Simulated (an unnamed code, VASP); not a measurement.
**NaClO3 in two plane-wave programs**

Aim: how closely do two programs agree when they are given the same cell, functional and k mesh? The cell is generated by rule, not measured, and may not be a known phase. The cell is taken from a series of runs on this material, whose earlier steps may have relaxed or scaled it; both programs get it as it stands.

Main program and level: unnamed code; plane waves, with VASP 6.6.1 beside it; zone-centre phonons at LDA.

The structure was built from a prototype and need not be the compound's stable phase.

## 1. The starting structure

The structure is trigonal, space group R3m (No. 160). Conventional cell: a = 5.269 Å, b = 5.269 Å, c = 8.260 Å, α = 90.00°, β = 90.00°, γ = 120.00°. Na has 9 O at 2.38 to 2.84 Å nearest. Cl has 3 O at 1.50 Å nearest. Nearest to O lie 2 Cl at 1.50 to 2.74 Å and 3 Na at 2.38 to 2.84 Å. Farther neighbours and most contacts between anions are not listed.

## 2. The unnamed code: zone-centre phonons, LDA

The unnamed code runs on its default PAW (the set named soft_2) files.

Second derivatives magnify differences that forces hide, and they need a tight electronic threshold.

The input, input.yaml:

```yaml
crystal:
  lattice:
    - [2.6347323567, 1.5211634354, 2.7534632204]
    - [-2.6347323567, 1.5211634354, 2.7534632204]
    - [0.0, -3.0423268707, 2.7534632204]
  atoms:
    - { symbol: Na, position: [1.0304150099, 1.0304150099, 1.0304150099] }
    - { symbol: Cl, position: [0.4999153752, 0.4999153752, 0.4999153752] }
    - { symbol: O, position: [0.8720812401, 0.4187941875, 0.4187941875] }
    - { symbol: O, position: [0.4187941875, 0.4187941875, 0.8720812401] }
    - { symbol: O, position: [0.4187941875, 0.8720812401, 0.4187941875] }
kpoints:
  mp_grid: { grid: [6, 6, 6] }
hamiltonian:
  xc: lda
scf:
  occupations: { method: fixed }
output:
  eigenvalues: true
phonons:
  method: dfpt
  dielectric: true
  rigid_motions: translations
```

Command:

```sh
$ dft run input.yaml --threads 4 --pin off --max-ram 14336MiB --backend cpu --events-out ev --progress --plain --runs-dir out
```

Numbers of over 12 decimals in the logs are rounded to 6 here.

The log of the run:

```text
Engine: dft, x86_64-unknown-linux-gnu
Pseudopotentials: kind: paw
Pseudopotential: Na, paw, valence charge 9, recommended cutoff 420 eV (normal), Na.paw
Pseudopotential: Cl, paw, valence charge 7, recommended cutoff 420 eV (normal), Cl.paw
Pseudopotential: O, paw, valence charge 6, recommended cutoff 420 eV (normal), O.paw
Functional definition: SPW92
  exchange = slater_x
  correlation = pw_c
Crystal: 5 atoms, lattice volume = 66.213 Å³
Basis set: ecut = 420 eV, 1287 PW (Γ), exchange–correlation on 60×60×60 points (8 copies of the dense FFT grid, shifted against one another)
Bands: 22, of which v1, the nominal top of the filled ones, is band 17 counted from 1 (16 counted from 0)
Symmetry: 6 space group operations
k-points: 112 of 216 (irreducible under 1 space group operation, time reversal used)
Non-local potential: Na, projectors of the file, l = 0: 3, l = 1: 2, l = 2: 1
Non-local potential: Cl, projectors of the file, l = 0: 2, l = 1: 2, l = 2: 2
Non-local potential: O, projectors of the file, l = 0: 2, l = 1: 2, l = 2: 1
PAW form: soft (Blöchl's): semilocal exchange-correlation on the pseudo side does not see the compensation charge
PAW frozen core: Na, regenerated for the run's functional, and the local potential with it (the file was generated under x = pbe(κ = 0.804, μ = 0.219515), c = pbe(β = 0.066725))
PAW frozen core: Cl, regenerated for the run's functional, and the local potential with it (the file was generated under x = pbe(κ = 0.804, μ = 0.219515), c = pbe(β = 0.066725))
PAW frozen core: O, regenerated for the run's functional, and the local potential with it (the file was generated under x = pbe(κ = 0.804, μ = 0.219515), c = pbe(β = 0.066725))
PAW one-centre angular grid: Na, 110 points (default); XC on 64 Gauss nodes
PAW one-centre angular grid: Cl, 110 points (default); XC on 64 Gauss nodes
PAW one-centre angular grid: O, 110 points (default); XC on 64 Gauss nodes
Initial density: superposition of atomic densities (neutral atoms: chi_scale 0, normalization atom), corrected by the library's trained network
Initial wavefunctions: pseudopotential atomic-orbital guess
Functional: x = slater, c = lda
SCF iter   1: F=—  HF=-4172.180639 eV  |F-HF|=—  |Δ(HF+E_count)|=         —  Δρ=1.17e-2  dr2=7.49e-2  ethr=1.77e-3  ⟨swp⟩=4.5  Hψ=11234  notcnv=0  defer=292
preconditioner: auto → Resta (q_TF=auto, 2.441 Å⁻¹)  ε∞=3.1  [insulator: Δε(μ)=4.391 eV  Ē_g=17.801 eV  n_scr=20 (ndim 8)  ℏωp=25.8 eV  f_vac=0.120  ε∞_Penn≈3.1]
SCF iter   2: F=—  HF=-4172.157643 eV  |F-HF|=—  |Δ(HF+E_count)|=   2.30e-2  Δρ=4.03e-3  dr2=7.37e-3  ethr=2.20e-4  ⟨swp⟩=3.0  Hψ=5496  notcnv=0  defer=329
SCF iter   3: F=—  HF=-4172.155555 eV  |F-HF|=—  |Δ(HF+E_count)|=   2.09e-3  Δρ=1.68e-3  dr2=1.59e-3  ethr=2.17e-5  ⟨swp⟩=3.0  Hψ=4168  notcnv=0  defer=335
SCF iter   4: F=—  HF=-4172.155154 eV  |F-HF|=—  |Δ(HF+E_count)|=   4.01e-4  Δρ=4.31e-4  dr2=9.08e-5  ethr=4.68e-6  ⟨swp⟩=2.1  Hψ=3318  notcnv=0  defer=335
SCF iter   5: F=—  HF=-4172.155147 eV  |F-HF|=—  |Δ(HF+E_count)|=   6.91e-6  Δρ=1.12e-4  dr2=6.95e-6  ethr=2.67e-7  ⟨swp⟩=2.2  Hψ=3345  notcnv=0  defer=168
SCF iter   6: F=—  HF=-4172.155147 eV  |F-HF|=—  |Δ(HF+E_count)|=   3.11e-7  Δρ=2.00e-5  dr2=3.57e-7  ethr=2.05e-8  ⟨swp⟩=2.6  Hψ=4104  notcnv=0  defer=112
SCF iter   7: F=—  HF=-4172.155148 eV  |F-HF|=—  |Δ(HF+E_count)|=   4.66e-7  Δρ=6.97e-6  dr2=2.82e-8  ethr=1.05e-9  ⟨swp⟩=2.0  Hψ=3911  notcnv=0  defer=112
SCF iter   8: F=—  HF=-4172.155148 eV  |F-HF|=—  |Δ(HF+E_count)|=  5.21e-10  Δρ=1.68e-6  dr2=2.16e-9  ethr=8.28e-11  ⟨swp⟩=2.0  Hψ=4118  notcnv=0  defer=112
SCF iter   9: F=-4172.155148 eV  HF=-4172.155148 eV  |F-HF|=4.46e-11  |Δ(HF+E_count)|=   1.62e-9  Δρ=2.98e-7  dr2=7.27e-11  ethr=1.00e-12  ⟨swp⟩=10.2  Hψ=17093  notcnv=0
SCF 1 converged in 9 iterations: F = -4172.155148 eV  dr2 = 7.27e-11
  greatest PAW one-centre occupation: 0.999 electrons in one spin orbital (limit 2), on the Na atom at site 0 (counted from 0), in its partial waves of l = 0
NSCF: frozen V_eff on 6 k-points
DFPT response loops at Γ: preconditioner auto → none (the input reference at scf.mixing.eps_inf says where Resta's filter doesn't serve); β = 0.50; Broyden in place of MSR1
SCF converged after 9 iterations
Free energy (F): -4172.155148 eV
Harris-Foulkes:  -4172.155148 eV  (|F-HF|=4.46e-11)
Internal energy: -4172.155148 eV  (E = F + TS)
E sigma→0 (E₀):  -4172.155148 eV
Fermi energy:    3.280410 eV
--- Per-component energies (eV) ---
  E_band       = -330.849491
  E_kinetic    = 812.165550
  E_local      = -2755.225404  (includes V_loc(G=0)·N_el)
  E_nonlocal   = 298.199380
  E_hartree    = 957.207131
  E_xc         = -361.241986
  E_vxc        = -450.485960  (∫ρ·V_xc dr)
  E_paw        = -1311.497931  (= ΣΔE_a)
  E_vpaw       = -149.924826  (= ΣTr[D̂ρ^β])
  E_aug_tail   = 0.007394  (compensation charges beyond the density's cutoff)
  E_ewald      = -1812.391427
  E_core_change = 0.622146  (= ΣΔE_core)
  E_smearing   = -0.000000  (= −TS)
  E_closure    = 0.000000  (closes the sum)
  Σ components = -4172.155148   (vs F -4172.155148, Δ=0.00e0)
--- Band table (eV; the first three rows and the last of 112) ---
  k-point 0: bands = [... 13 lower, 1.3364, 1.3364, 1.7580, 2.5664, 8.2840, 9.7598, 10.0945, 10.0945, ... 1 higher]
  k-point 1: bands = [... 13 lower, 1.1257, 1.3196, 1.9320, 2.4622, 8.6469, 9.8097, 10.0236, 10.1375, ... 1 higher]
  k-point 2: bands = [... 13 lower, 0.9672, 1.2779, 2.2371, 2.2678, 9.1965, 9.5814, 10.2171, 10.4490, ... 1 higher]
  k-point 111: bands = [... 13 lower, 1.9614, 1.9614, 2.8308, 3.2804, 7.7134, 7.7134, 8.9697, 10.4973, ... 1 higher]
--- Phonons (Γ-DFPT): 6 representative perturbations + reference, on 112 of 216 k-points (Σ response iterations 20) ---
  k mesh reduced under 1 symmetry operation, with k and −k counted as one. Each operation leaves every solved perturbation unchanged. A smaller set is not considered because the run solves the response to a homogeneous field
  ASR residual: 1.234e-4 → 0.000e0 eV/Å²; symmetrization residual: 3.465e-6 eV/Å²
  ASR residual per site (eV/Å²): 8.42e-5 1.23e-4 5.80e-5 6.68e-5 5.80e-5
  Γ frequencies (cm⁻¹): -79.51 0.00 0.00 0.00 114.84 114.84 156.87 186.91 186.91 459.27 459.27 609.18 931.23 931.23 937.21
  ε∞ (high-frequency dielectric tensor):
        2.809458    -0.000000    -0.000000
        0.000000     2.809458    -0.000000
       -0.000000    -0.000000     2.408742
  softest optical mode at Γ: -79.51 cm⁻¹; the repairs (sum rule, projections) moved no ω² at Γ by more than (1.43 cm⁻¹)²
  Born effective charges Z* (e; rows j = field, columns β = displacement):
    site 0:
         1.22164    0.00000   -0.00000
        -0.00000    1.22164   -0.00000
        -0.00000   -0.00000    1.07180
    site 1:
         3.04764    0.00000   -0.00000
        -0.00000    3.04764   -0.00000
        -0.00000   -0.00000    1.34441
    site 2:
        -1.75774   -0.57963   -0.66889
        -0.57963   -1.08844   -0.38618
        -0.15654   -0.09038   -0.80540
    site 3:
        -0.75379    0.00000    0.00000
        -0.00000   -2.09239    0.77237
         0.00000    0.18076   -0.80540
    site 4:
        -1.75774    0.57963    0.66889
         0.57963   -1.08844   -0.38618
         0.15654   -0.09038   -0.80540
  Z* charge neutrality: 7.470e-5 e pre-enforcement
  k-mesh period / interband length: 24.6 Å / 1.22 Å = 20.12 at k = (-0.5000, -0.5000, -0.5000), direct gap 4.433 eV — 14 or more, which is no proof of convergence
  optical modes at Γ without the LO–TO term, one row a degenerate level:
      ω (cm⁻¹)  modes    IR ((D/Å)²/amu)
        -79.51      1             0.0000
        114.84      2             4.2731
        156.87      1             1.3939
        186.91      2             0.5333
        459.27      2             0.7741
        609.18      1             1.5181
[...]
optical modes at Γ + LO–TO along q̂ = [1.0000, 0.0000, 0.0000]:
      ω (cm⁻¹)  modes    IR ((D/Å)²/amu)
[...]
optical modes at Γ + LO–TO along q̂ = [0.0000, 1.0000, 0.0000]:
      ω (cm⁻¹)  modes    IR ((D/Å)²/amu)
[...]
optical modes at Γ + LO–TO along q̂ = [0.0000, 0.0000, 1.0000]:
      ω (cm⁻¹)  modes    IR ((D/Å)²/amu)
        -79.51      1             0.0000
        114.84      2             4.2731
        186.91      2             0.5333
        203.87      1             1.1491
        459.27      2             0.7741
        625.39      1             1.4684
        931.23      2            33.4828
        954.96      1             2.6590
```

Run time: 15 s. Hardware: 4 threads of AMD EPYC 9R45 (Zen 5), shared host; peak memory 0.96 GiB.

(Continued in part 2 of 3.)

[Lines on the potential files, build, host, timing and source positions are cut from VASP's logs without a mark.]

[Logs are printed without paths, hosts, clocks, repeated set-up lines and the standing remarks that a program may print on its own settings, such as how far it seeks lower states.]

[Hosts, paths, dates, database ids (printed as entryN), source tags and the programs' standing remarks are cut or masked in the printed files.]
